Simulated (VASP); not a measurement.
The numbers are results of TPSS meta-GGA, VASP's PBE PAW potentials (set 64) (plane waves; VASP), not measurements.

The input files of a VASP run:

**KPOINTS**
```
Automatic mesh
0
Gamma
1 1 1
0 0 0
```

**INCAR**
```
ALGO  =  All
EDIFF  =  1E-6
ENCUT  =  520
ISMEAR  =  0
ISPIN  =  2
ISYM  =  0
LASPH  =  .TRUE.
LCHARG  =  .FALSE.
LMIXTAU  =  .TRUE.
LORBIT  =  10
LREAL  =  .FALSE.
LWAVE  =  .FALSE.
MAGMOM  =  0
METAGGA  =  TPSS
NELM  =  200
NUPDOWN  =  0
PREC  =  Normal
SIGMA  =  0.01
SYSTEM  =  Mg atom
```

POSCAR:
```
Mg atom
12.0
  1.0000000000   0.0000000000   0.0000000000
  0.0000000000   1.0416666667   0.0000000000
  0.0000000000   0.0000000000   1.0833333333
Mg
1
Cartesian
  0.0000000000   0.0000000000   0.0000000000
```

POTCAR, in this order: Mg (PBE.64 set). Program: vasp_gam. Read from the step before: WAVECAR.

Output

OSZICAR:
```
       N       E                     dE             d eps       ncg     rms           ort
SDA:   1    -0.371368916667E+01   -0.37137E+01    0.00000E+00     5   0.228E-01   0.000E+00
CGA:   2    -0.372142876373E+01   -0.77396E-02   -0.77547E-02     5   0.115E-02  -0.190E-04
CGA:   3    -0.372195146156E+01   -0.52270E-03   -0.52577E-03     5   0.675E-04  -0.104E-04
CGA:   4    -0.372197616499E+01   -0.24703E-04   -0.23672E-04     5   0.493E-05   0.232E-05
CGA:   5    -0.372197825413E+01   -0.20891E-05   -0.20327E-05     5   0.817E-06   0.556E-06
 trl   6    -0.372197801274E+01    0.24139E-06   -0.41022E-06     5   0.909E-06  -0.422E-06
SDA:   7    -0.372197873640E+01   -0.48226E-06   -0.41022E-06     5   0.234E-06   0.321E-06
   1 F= -.37219787E+01 E0= -.37219787E+01  d E =-.100089E-15  mag=     0.0000
```

**OUTCAR**
```
------------------------ aborting loop because EDIFF is reached ----------------------------------------
  FORCE on cell =-STRESS in cart. coord.  units (eV):
  Direction    XX          YY          ZZ          XY          YZ          ZX
  --------------------------------------------------------------------------------------
  Total       -0.0040294     -0.0026057     -0.0018174      0.0000002     -0.0000004     -0.0000005
  in kB       -0.0033107     -0.0021409     -0.0014932      0.0000001     -0.0000003     -0.0000004
  external PRESSURE =      -0.0023149 kB  Pullay stress =       0.0000000 kB
  volume of cell :     1950.00
      direct lattice vectors                 reciprocal lattice vectors
    12.000000000  0.000000000  0.000000000     0.083333333  0.000000000  0.000000000
     0.000000000 12.500000000  0.000000000     0.000000000  0.080000000  0.000000000
     0.000000000  0.000000000 13.000000000     0.000000000  0.000000000  0.076923077
 POSITION                                       TOTAL-FORCE (eV/Angst)
 -----------------------------------------------------------------------------------
      0.00000      0.00000      0.00000        -0.000001      0.000001      0.000001
 -----------------------------------------------------------------------------------
    total drift:                               -0.000001      0.000001      0.000001
  FREE ENERGIE OF THE ION-ELECTRON SYSTEM (eV)
  ---------------------------------------------------
  free  energy   TOTEN  =        -3.7219787364 eV

  energy  without entropy=       -3.7219787364  energy(sigma->0) =       -3.72197874

 total charge

# of ion       s       p       d       tot
------------------------------------------
    1        0.349   0.000   0.000   0.349

 magnetization (x)

# of ion       s       p       d       tot
------------------------------------------
    1        0.000   0.000  -0.000   0.000
```
(Selected blocks of OUTCAR.)

The atom is in its closed-shell 3s² singlet ground state, with no moment.

The cell is a free atom in a box.
